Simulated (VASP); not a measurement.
# PtI4 (F-43m) in VASP: single point with PBE

Aim: the single point of PtI4 with PBE.

Everything below comes from runs of VASP 6.6.1. Logs are shortened: lines on timing, memory, paths and dates and some standing lists are left out, and cuts for length are marked.

## Step 1: The cell of the first run

Symmetry: F-43m, No. 216, cubic system. The conventional cell has a = 10.875 Å, b = 10.875 Å, c = 10.875 Å, α = 90.00°, β = 90.00°, γ = 90.00°. Pt (site symmetry -43m) has 4 I at 2.56 Å within 3.4 Å. Within 3.6 Å of I (site symmetry 3m) lie 1 Pt at 2.56 Å and 3 I at 3.51 Å.

The cell was generated, and may not be a known phase.

## Step 2: Single point, PBE

The input, INCAR:

```
PREC     = Accurate       # precision mode
ENCUT    = 500            # plane-wave cutoff, eV
EDIFF    = 1E-6           # SCF threshold, eV
ISMEAR   = 0              # smearing method
SIGMA    = 0.15           # smearing width, eV
LREAL    = F              # projectors in reciprocal space
LASPH    = T              # aspherical terms in the spheres
NELM     = 120            # most SCF steps
ALGO     = Normal         # electronic algorithm
ISIF     = 2              # what is computed and relaxed
LWAVE    = F              # write WAVECAR
LCHARG   = F              # write CHGCAR
GGA      = PE             # functional
NBANDS   = 27             # bands
GGA_COMPAT= F
```

The input, KPOINTS:

```
Automatic mesh
0
Gamma
  2 2 2
```

The input, POSCAR:

```
PtI4
1.0
    0.0000000000      5.4375008787      5.4375008787
    5.4375008787      0.0000000000      5.4375008787
    5.4375008787      5.4375008787      0.0000000000
Pt I
1 4
Direct
    0.7500000000      0.7500000000      0.7500000000
    0.6141158466      0.6141158466      0.6141158466
    0.6141158466      0.6141158466      0.1576524601
    0.6141158466      0.1576524601      0.6141158466
    0.1576524601      0.6141158466      0.6141158466
```

Potentials or basis: VASP PAW PBE potentials, release 64 (Pt, I).

Launch:

```sh
cat potpaw_PBE.64/Pt/POTCAR potpaw_PBE.64/I/POTCAR > POTCAR
mpirun -np 1 vasp_std > vasp.out
```

OUTCAR:

```text
PREC = Accurate
   ENCUT = 500
   EDIFF = 1E-6
   ISMEAR = 0
   LREAL = F
   LASPH = T
   NELM = 120
   ISIF = 2
   GGA = PE

 ion  position               nearest neighbor table
   1  0.750  0.750  0.750-   4 2.56   5 2.56   3 2.56   2 2.56
   2  0.614  0.614  0.614-   1 2.56   3 3.51   4 3.51   5 3.51
   3  0.614  0.614  0.158-   1 2.56   2 3.51   4 3.51   5 3.51
   4  0.614  0.158  0.614-   1 2.56   2 3.51   3 3.51   5 3.51
   5  0.158  0.614  0.614-   1 2.56   2 3.51   3 3.51   4 3.51

  LATTYP: Found a face centered cubic cell.
 ALAT       =    10.8750017574

  Lattice vectors:

 A1 = (   0.0000000000,   5.4375008787,   5.4375008787)
 A2 = (   5.4375008787,   0.0000000000,   5.4375008787)
 A3 = (   5.4375008787,   5.4375008787,   0.0000000000)

Analysis of symmetry for initial positions (statically):
=====================================================================
 Subroutine PRICEL returns:
 Original cell was already a primitive cell.

 Routine SETGRP: Setting up the symmetry group for a
 face centered cubic supercell.

 Subroutine GETGRP returns: Found 24 space group operations
 (whereof 24 operations were pure point group operations)
 out of a pool of 48 trial point group operations.

The static configuration has the point symmetry T_d .

Analysis of symmetry for dynamics (positions and initial velocities):
=====================================================================
 Subroutine PRICEL returns:
 Original cell was already a primitive cell.

 Routine SETGRP: Setting up the symmetry group for a
 face centered cubic supercell.

 Subroutine GETGRP returns: Found 24 space group operations
 (whereof 24 operations were pure point group operations)
 out of a pool of 48 trial point group operations.

The dynamic configuration has the point symmetry T_d .

 Subroutine INISYM returns: Found 24 space group operations
 (whereof 24 operations are pure point group operations),
 and found     1 'primitive' translations

----------------------------------------------------------------------------------------

                                     Primitive cell

  volume of cell :     321.5348

  direct lattice vectors                    reciprocal lattice vectors
     0.000000000  5.437500879  5.437500879    -0.091954008  0.091954008  0.091954008
     5.437500879  0.000000000  5.437500879     0.091954008 -0.091954008  0.091954008
     5.437500879  5.437500879  0.000000000     0.091954008  0.091954008 -0.091954008

  length of vectors
     7.689787488  7.689787488  7.689787488     0.159269014  0.159269014  0.159269014

  position of ions in fractional coordinates (direct lattice)
     0.750000000  0.750000000  0.750000000
     0.614115847  0.614115847  0.614115847
     0.614115847  0.614115847  0.157652460
     0.614115847  0.157652460  0.614115847
     0.157652460  0.614115847  0.614115847

  ion indices of the primitive-cell ions
   primitive index   ion index
                 1           1
                 2           2
                 3           3
                 4           4
                 5           5

----------------------------------------------------------------------------------------

 KPOINTS: Automatic mesh

Automatic generation of k-mesh.
 Grid dimensions read from file:
 generate k-points for:    2    2    2

 Generating k-lattice:

  Cartesian coordinates                     Fractional coordinates (reciprocal lattice)
    -0.045977004  0.045977004  0.045977004     0.500000000  0.000000000  0.000000000
     0.045977004 -0.045977004  0.045977004     0.000000000  0.500000000  0.000000000
     0.045977004  0.045977004 -0.045977004     0.000000000  0.000000000  0.500000000

  Length of vectors
     0.079634507  0.079634507  0.079634507

  Shift w.r.t. Gamma in fractional coordinates (k-lattice)
     0.000000000  0.000000000  0.000000000

 Subroutine IBZKPT returns following result:
 ===========================================

 Found      3 irreducible k-points:

 Following reciprocal coordinates:
            Coordinates               Weight
  0.000000  0.000000  0.000000      1.000000
  0.500000  0.000000  0.000000      4.000000
  0.500000  0.500000  0.000000      3.000000
   k-points           NKPTS =      3   k-points in BZ     NKDIM =      3   number of bands    NBANDS=     27
   number of dos      NEDOS =    301   number of ions     NIONS =      5
   total plane-waves  NPLWV = 175616
   dimension x,y,z NGX =    56 NGY =   56 NGZ =   56
   dimension x,y,z NGXF=   112 NGYF=  112 NGZF=  112
   ions per type =               1   4
   NGX,Y,Z   is equivalent  to a cutoff of  12.11, 12.11, 12.11 a.u.
   NGXF,Y,Z  is equivalent  to a cutoff of  24.21, 24.21, 24.21 a.u.
 SYSTEM =  unknown system
   PREC   = accura    normal or accurate (medium, high low for compatibility)
   ISTART =      0    job   : 0-new  1-cont  2-samecut
   ICHARG =      2    charge: 1-file 2-atom 10-const
   ISPIN  =      1    spin polarized calculation?
   LNONCOLLINEAR =      F non collinear calculations
   LSORBIT =      F    spin-orbit coupling
   LASPH  =      T    aspherical Exc in radial PAW
   ENCUT  =  500.0 eV  36.75 Ry    6.06 a.u.  14.02 14.02 14.02*2*pi/ulx,y,z
   NELM   =    120;   NELMIN=  2; NELMDL= -5     # of ELM steps
   EDIFF  = 0.1E-05   stopping-criterion for ELM
   LREAL  =      F    real-space projection
   EDIFFG = 0.1E-04   stopping-criterion for IOM
   NSW    =      0    number of steps for IOM
   IBRION =     -1    ionic relax: 0-MD 1-quasi-New 2-CG
   NFREE  =      0    steps in history (QN), initial steepest desc. (CG)
   ISIF   =      2    stress and relaxation
   ISYM   =      2    0-nonsym 1-usesym 2-fastsym
   POTIM  = 0.5000    time-step for ionic-motion
   TEBEG  =    0.0;   TEEND  =   0.0 temperature during run
   PSTRESS=    0.0 pullay stress
   NELECT =      38.0000    total number of electrons
   NUPDOWN=      -1.0000    fix difference up-down
   EMIN   =  10.00;   EMAX   =-10.00  energy-range for DOS
   EFERMI =   0.00;   METHOD = LEGACY
   ISMEAR =     0;   SIGMA  =   0.15  broadening in eV -4-tet -1-fermi 0-gaus
   EFERMI_NEDOS =   21; number of points for ismear=-14 and -15
   IALGO  =     38    algorithm
   IMIX   =      4    mixing-type and parameters
     AMIX     =   0.40;   BMIX     =  1.00
     AMIX_MAG =   1.60;   BMIX_MAG =  1.00
  volume/ion in A,a.u.               =      64.31       433.96
  Fermi-wavevector in a.u.,A,eV,Ry     =   0.803390  1.518188  8.781694  0.645436
  Thomas-Fermi vector in A             =   1.911249
   LORBIT       =      0    0 simple, 1 ext, 2 COOP (PROOUT), +10 PAW based schemes
   GGA     = PE    functional components
   LHFCALC =     F    Hartree Fock is set to
   AEXX    =    0.0000 exact exchange contribution
   IVDW    =     0    specifies the selected vdW correction
   LEPSILON=     F    determine dielectric tensor
   LRPA    =     F    only Hartree local field effects (RPA)
 non-spin polarized calculation
 Gauss-broadening in eV      SIGMA  =   0.15
  energy-cutoff  :      500.00
  volume of cell :      321.53
 maximum number of plane-waves:      8192
   NGX = 29   NGY = 29   NGZ = 29

 number of electron      38.0000000 magnetization

 Free energy of the ion-electron system (eV)
  ---------------------------------------------------
  ext. energy  EPLUGINS =         0.00000000
  ---------------------------------------------------
  free energy    TOTEN  =       -11.90242367 eV

  energy without entropy =      -11.86240452  energy(sigma->0) =      -11.88241410

 E-fermi :  -0.0460     XC(G=0):  -5.8086

 val. band max:       -0.5358703885   @ k =   0.5000   0.5000   0.0000
 cond. band min:       0.0568577192   @ k =   0.5000   0.5000   0.0000
 fundamental gap:      0.5927281076
 Fermi energy:        -0.0460272561

 k-point     1 :       0.0000    0.0000    0.0000
  band No.  band energies     occupation
      1     -13.5062      2.00000
      2     -12.5698      2.00000
      3     -12.5698      2.00000
      4     -12.5698      2.00000
      5      -6.3222      2.00000
      6      -4.3502      2.00000
      7      -4.3502      2.00000
      8      -4.3502      2.00000
      9      -4.1012      2.00000
     10      -4.1012      2.00000
     11      -3.4161      2.00000
     12      -3.4161      2.00000
     13      -3.4161      2.00000
     14      -1.5302      2.00000
     15      -1.5302      2.00000
     16      -1.0191      2.00000
     17      -1.0191      2.00000
     18      -1.0191      2.00000
     19       0.4337      0.00001
     20       0.4337      0.00001
     21       0.4337      0.00001
     22       2.5206      0.00000
     23       3.5985      0.00000
     24       5.2015      0.00000
     25       5.2015      0.00000
     26       5.2015      0.00000
     27       5.8906      0.00000

 k-point     2 :       0.5000    0.0000    0.0000
  band No.  band energies     occupation
      1     -13.3440      2.00000
      2     -12.8035      2.00000
      3     -12.5714      2.00000
      4     -12.5714      2.00000
      5      -5.8170      2.00000
      6      -4.8173      2.00000
      7      -4.4806      2.00000
      8      -4.4806      2.00000
      9      -4.0339      2.00000
     10      -4.0339      2.00000
     11      -2.8391      2.00000
     12      -2.8391      2.00000
     13      -2.8251      2.00000
     14      -2.2204      2.00000
     15      -2.2204      2.00000
     16      -1.3056      2.00000
     17      -1.0152      2.00000
     18      -0.9943      2.00000
     19      -0.9943      2.00000
     20       0.3040      0.00097
     21       0.3040      0.00097
     22       3.7605      0.00000
     23       4.5760      0.00000
     24       5.0339      0.00000
     25       5.8565      0.00000
     26       6.3684      0.00000
     27       6.3684      0.00000

 k-point     3 :       0.5000    0.5000    0.0000
  band No.  band energies     occupation
      1     -13.2485      2.00000
      2     -12.9197      2.00000
      3     -12.5731      2.00000
      4     -12.5731      2.00000
      5      -5.5618      2.00000
      6      -4.9224      2.00000
      7      -4.5659      2.00000
      8      -4.5659      2.00000
      9      -3.9932      2.00000
     10      -3.8972      2.00000
     11      -3.3196      2.00000
     12      -2.2612      2.00000
     13      -2.1900      2.00000
     14      -2.1900      2.00000
     15      -2.1248      2.00000
     16      -2.1248      2.00000
     17      -1.5306      2.00000
     18      -1.1934      2.00000
     19      -0.5359      2.00000
     20       0.0569      0.33204
     21       0.0569      0.33204
     22       4.7890      0.00000
     23       5.1711      0.00000
     24       5.4248      0.00000
     25       5.6078      0.00000
     26       6.2396      0.00000
     27       6.2667      0.00000

------------------------ aborting loop because EDIFF is reached ----------------------------------------

  FORCE on cell =-STRESS in cart. coord.  units (eV):
  Direction    XX          YY          ZZ          XY          YZ          ZX
  --------------------------------------------------------------------------------------
  -------------------------------------------------------------------------------------
  Total        1.1952653      1.1952653      1.1952653      0.0000000      0.0000000      0.0000000
  in kB        5.9558927      5.9558927      5.9558927      0.0000000      0.0000000      0.0000000
  external PRESSURE =       5.9558927 kB  Pullay stress =       0.0000000 kB

 VOLUME and BASIS-vectors are now :
 -----------------------------------------------------------------------------
  energy-cutoff  :      500.00
  volume of cell :      321.53
      direct lattice vectors                 reciprocal lattice vectors
     0.000000000  5.437500879  5.437500879    -0.091954008  0.091954008  0.091954008
     5.437500879  0.000000000  5.437500879     0.091954008 -0.091954008  0.091954008
     5.437500879  5.437500879  0.000000000     0.091954008  0.091954008 -0.091954008

 POSITION                                       TOTAL-FORCE (eV/Angst)
 -----------------------------------------------------------------------------------
      8.15625      8.15625      8.15625         0.000000      0.000000      0.000000
      6.67851      6.67851      6.67851         0.015433      0.015433      0.015433
      4.19649      4.19649      6.67851        -0.015433     -0.015433      0.015433
      4.19649      6.67851      4.19649        -0.015433      0.015433     -0.015433
      6.67851      4.19649      4.19649         0.015433     -0.015433     -0.015433
 -----------------------------------------------------------------------------------
    total drift:                                0.000001      0.000001      0.000001

  FREE ENERGIE OF THE ION-ELECTRON SYSTEM (eV)
  ---------------------------------------------------
  free  energy   TOTEN  =       -11.9024236727 eV

  energy  without entropy=      -11.8624045235  energy(sigma->0) =      -11.88241410
```

Wall time 58 s (1 thread of Intel Xeon 8481C, shared host); peak memory 0.41 GiB.

Results:

```
Free energy            : -11.9024 eV
Pressure               : 0.6 GPa
Largest force          : 0.027 eV/Å
Band gap on the k mesh : zero (bands 19 and 20 overlap by 0.38 eV)
```

Forces on the atoms (eV/Å):
```
Pt   0.000  0.000  0.000
I    0.015  0.015  0.015
I   -0.015 -0.015  0.015
I   -0.015  0.015 -0.015
I    0.015 -0.015 -0.015
```

Levels at points of the mesh, in eV from the Fermi level:
| k point | band 15 | band 16 | band 17 | band 18 | band 19 | band 20 | band 21 | band 22 | band 23 | band 24 |
| --- | --- | --- | --- | --- | --- | --- | --- | --- | --- | --- |
| (0.00, 0.00, 0.00) | -1.48 | -0.97 | -0.97 | -0.97 | 0.48 | 0.48 | 0.48 | 2.57 | 3.64 | 5.25 |
| (0.50, 0.00, 0.00) | -2.17 | -1.26 | -0.97 | -0.95 | -0.95 | 0.35 | 0.35 | 3.81 | 4.62 | 5.08 |
| (0.50, 0.50, 0.00) | -2.08 | -2.08 | -1.48 | -1.15 | -0.49 | 0.10 | 0.10 | 4.84 | 5.22 | 5.47 |

Caveat: the k points lie up to 0.50 Å⁻¹ apart; spin-orbit coupling is left out, which moves the levels of the heavy elements.

The gap in the log of VASP goes by the Fermi energy; the results here count the filled bands.